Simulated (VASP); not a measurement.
A convergence study with VASP on CuZn (space group no. 221 when undisturbed): a few settings are varied, all else stays as given below, so the limit is that of these other settings. One atom is moved off its site, so that forces are finite.

```yaml
crystal:
  lattice:
    - [2.94115, 0.00000, 0.00000]
    - [0.00000, 2.94115, 0.00000]
    - [0.00000, 0.00000, 2.94115]
  atoms:
    - { symbol: Zn, position: [0.50000, 0.50000, 0.51700] }
    - { symbol: Cu, position: [0.00000, 0.00000, 0.00000] }
```

Computed with PBE GGA, VASP's PBE PAW potentials (set 64) (plane waves; VASP 6.6.1). The last row used: 300 eV cut-off, 18×18×18 Γ-centred mesh, Fermi-Dirac smearing of 0.010 eV, potentials Zn Cu. E is the energy extrapolated to zero smearing.

```tsv
setting	E (eV/atom)	pressure (GPa)	largest force (eV/Å)	irreducible k-points
SIGMA = 0.5	-2.4917	3.16	0.247	550
SIGMA = 0.3	?	2.14	0.247	550
SIGMA = 0.2	-2.4999	2.23	0.247	550
SIGMA = 0.1	-2.5000	2.15	0.246	550
SIGMA = 0.05	-2.5001	2.16	0.246	550
SIGMA = 0.02	-2.5001	2.19	0.247	550
SIGMA = 0.01	-2.5001	2.19	0.247	550
```

Problem. What belongs in the gap?

Solution. 
- SIGMA = 0.3, E (eV/atom): -2.4996

Left out are rungs that had too few bands, failed or repeat a setting and relaxations that didn't move; long series are thinned to 24 rows.

The structure is a typed CuZn crystal (space group no. 221). The cell was not relaxed at this level, it is distorted from the ideal structure. The electron count is odd and the run is not spin-polarised, which forces a metal.
